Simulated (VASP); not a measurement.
A convergence study with VASP on Be₂C (antifluorite): one setting is varied, all else stays as given below, so the limit is that of these other settings.

```yaml
crystal:
  lattice:
    - [0.00000, 2.17000, 2.17000]
    - [2.17000, 0.00000, 2.17000]
    - [2.17000, 2.17000, 0.00000]
  atoms:
    - { symbol: Be, position: [0.25000, 0.25000, 0.25000] }
    - { symbol: Be, position: [0.75000, 0.75000, 0.75000] }
    - { symbol: C, position: [0.00000, 0.00000, 0.00000] }
```

Method: PBE GGA, VASP's PBE PAW potentials (set 64) (plane waves; VASP). The tightest run used: 700 eV cut-off, 20×20×20 Γ-centred mesh, Gaussian smearing of 0.010 eV, potentials Be C.

Problem. The settings run are 4×4×4 mesh; 6×6×6 mesh; 10×10×10 mesh; 12×12×12 mesh; 14×14×14 mesh; 16×16×16 mesh; 18×18×18 mesh; 20×20×20 mesh. From which on does the highest Γ mode (without LO–TO splitting, so not the LO mode) stay within 1 cm⁻¹ of the tightest run?

Solution. From 6×6×6 mesh on: it is off by 0.6 there and by no more than 1 in any finer run, while 4×4×4 mesh is off by 5.4.
| setting | mean ε∞ | highest Γ mode (cm⁻¹) | irreducible k-points | difference judged (cm⁻¹) |
|---|---|---|---|---|
| 4×4×4 mesh | 8.90 | 696.1 | 8 | 5.4 |
| 6×6×6 mesh | 7.35 | 691.2 | 16 | 0.6 |
| 10×10×10 mesh | 7.03 | 690.6 | 47 | 0.0 |
| 12×12×12 mesh | 7.02 | 690.6 | 72 | 0.0 |
| 14×14×14 mesh | 7.01 | 690.7 | 104 | 0.0 |
| 16×16×16 mesh | 7.01 | 690.7 | 145 | 0.0 |
| 18×18×18 mesh | 7.01 | 690.7 | 195 | 0.0 |
| 20×20×20 mesh | 7.01 | 690.7 | 256 | 0.0 |

Left out are rungs that failed or repeat a setting and relaxations that didn't move; long series are thinned to 24 rows.

The compound is Be2C in the antifluorite structure. The cell was not relaxed at this level.
